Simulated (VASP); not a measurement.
Calculation: PBEsol GGA, VASP's PBE PAW potentials (set 64) (plane waves; VASP).

The input files of a VASP run:

KPOINTS:
```
K-points
0
G
  5 5 4
0 0 0
```

File POSCAR:
```
Li2SiS3
1
    5.7903105194    -3.3704578840     0.0000000000
    5.7903105194     3.3704578840     0.0000000000
    0.0000000000     0.0000000000     5.9161786340
Li Si S
4 2 6
Direct
  0.1801507920   0.4893907492  -0.0014349571
  0.8198492080   0.5106092508   0.4985650429
  0.5106092508   0.8198492080  -0.0014349571
  0.4893907492   0.1801507920   0.4985650429
  0.8352992541   0.1647007459   0.9910157160
  0.1647007459   0.8352992541   0.4910157160
  0.1553357123   0.5397343359   0.4160992217
  0.8446642877   0.4602656641   0.9160992217
  0.4602656641   0.8446642877   0.4160992217
  0.5397343359   0.1553357123   0.9160992217
  0.8593345558   0.1406654442   0.3844557546
  0.1406654442   0.8593345558   0.8844557546
```

**INCAR**
```
! general
SYSTEM   = Li2SiS3
PREC     = Accurate
ENCUT    = 520   ! plane-wave cut-off (eV)
LREAL    = .FALSE.
LASPH    = .TRUE.   ! aspherical one-centre terms

! electronic loop
EDIFF    = 1E-7
NELM     = 100
ALGO     = Normal   ! blocked Davidson

! smearing
ISMEAR   = 0
SIGMA    = 0.01

! functional
GGA      = PS

! ions
ISIF     = 2   ! forces and stress, cell fixed

! output
LWAVE    = .FALSE.
LCHARG   = .FALSE.

! other
LCALCPOL = .TRUE.
DIPOL    = 0.123 0.137 0.151
```

POTCAR, in this order: Li_sv Si S (PBE.64 set). Program: vasp_std.

The resulting files:

### OSZICAR
```
       N       E                     dE             d eps       ncg     rms          rms(c)
DAV:   1     0.366110953329E+03    0.36611E+03   -0.23529E+04  1890   0.149E+03
DAV:   2    -0.148194147539E+02   -0.38093E+03   -0.36799E+03  2433   0.317E+02
DAV:   3    -0.555816109894E+02   -0.40762E+02   -0.40626E+02  2691   0.930E+01
DAV:   4    -0.597379120892E+02   -0.41563E+01   -0.41460E+01  3500   0.279E+01
DAV:   5    -0.602933249423E+02   -0.55541E+00   -0.55536E+00  2868   0.647E+00    0.152E+01
DAV:   6    -0.585453993711E+02    0.17479E+01   -0.34497E+00  2278   0.754E+00    0.113E+01
DAV:   7    -0.583893713819E+02    0.15603E+00   -0.16488E+00  2492   0.483E+00    0.401E+00
DAV:   8    -0.583756448062E+02    0.13727E-01   -0.25751E-01  2267   0.220E+00    0.135E+00
DAV:   9    -0.583776440998E+02   -0.19993E-02   -0.35043E-02  2396   0.874E-01    0.411E-01
DAV:  10    -0.583784629096E+02   -0.81881E-03   -0.30380E-03  2971   0.254E-01    0.259E-01
DAV:  11    -0.583791692422E+02   -0.70633E-03   -0.98417E-04  2236   0.154E-01    0.640E-02
DAV:  12    -0.583791785955E+02   -0.93533E-05   -0.12094E-04  2668   0.483E-02    0.438E-02
DAV:  13    -0.583792037050E+02   -0.25110E-04   -0.84383E-05  2596   0.386E-02    0.146E-02
DAV:  14    -0.583792054820E+02   -0.17769E-05   -0.72030E-06  2476   0.128E-02    0.158E-02
DAV:  15    -0.583792066551E+02   -0.11732E-05   -0.29421E-06  2700   0.755E-03    0.807E-03
DAV:  16    -0.583792068372E+02   -0.18201E-06   -0.11238E-06  2228   0.456E-03    0.224E-03
DAV:  17    -0.583792068638E+02   -0.26628E-07   -0.28088E-08  1588   0.880E-04
   1 F= -.58379207E+02 E0= -.58379207E+02  d E =-.437057E-46
```

### OUTCAR
```
------------------------ aborting loop because EDIFF is reached ----------------------------------------
  FORCE on cell =-STRESS in cart. coord.  units (eV):
  Direction    XX          YY          ZZ          XY          YZ          ZX
  --------------------------------------------------------------------------------------
  Total        1.8890586      1.4433480     -2.9037333      0.0000000      0.0000000      0.0000000
  in kB       13.1067187     10.0142769    -20.1467629      0.0000000      0.0000000      0.0000000
  external PRESSURE =       0.9914109 kB  Pullay stress =       0.0000000 kB
  volume of cell :      230.92
      direct lattice vectors                 reciprocal lattice vectors
     5.790310519 -3.370457884  0.000000000     0.086351155 -0.148347796  0.000000000
     5.790310519  3.370457884  0.000000000     0.086351155  0.148347796  0.000000000
     0.000000000  0.000000000  5.916178634     0.000000000  0.000000000  0.169028027
 POSITION                                       TOTAL-FORCE (eV/Angst)
 -----------------------------------------------------------------------------------
      3.87685      1.04228      5.90769         0.013413      0.018900      0.149384
      7.70377     -1.04228      2.94960        -0.013413     -0.018900      0.149384
      7.70377      1.04228      5.90769        -0.013413      0.018900      0.149384
      3.87685     -1.04228      2.94960         0.013413     -0.018900      0.149384
      5.79031     -2.26022      5.86303         0.000000     -0.163320      0.856254
      5.79031      2.26022      2.90494         0.000000      0.163320      0.856254
      4.02467      1.29560      2.46172        -0.164222     -0.116888     -0.213748
      7.55595     -1.29560      5.41981         0.164222      0.116888     -0.213748
      7.55595      1.29560      2.46172         0.164222     -0.116888     -0.213748
      4.02467     -1.29560      5.41981        -0.164222      0.116888     -0.213748
      5.79031     -2.42224      2.27451         0.000000      0.122158     -0.727526
      5.79031      2.42224      5.23260         0.000000     -0.122158     -0.727526
 -----------------------------------------------------------------------------------
    total drift:                               -0.000000     -0.000000     -0.000452
  FREE ENERGIE OF THE ION-ELECTRON SYSTEM (eV)
  ---------------------------------------------------
  free  energy   TOTEN  =       -58.3792068638 eV

  energy  without entropy=      -58.3792068638  energy(sigma->0) =      -58.37920686

            Ionic dipole moment: p[ion]=(    19.91867    -2.64244    12.15631 ) |e| Angst

 Total electronic dipole moment: p[elc]=(     0.00000     0.00000     3.37174 ) |e| Angst
```
(Selected blocks of OUTCAR.)

The structure comes from a computed database's Li2SiS3 entry (Cmc2_1); how it stands against other phases isn't given here. It was relaxed first, and its atoms were then moved a fraction 0.15 of the way towards a centrosymmetric structure, as one step of a polarisation path. So this isn't the relaxed structure, and large forces remain.
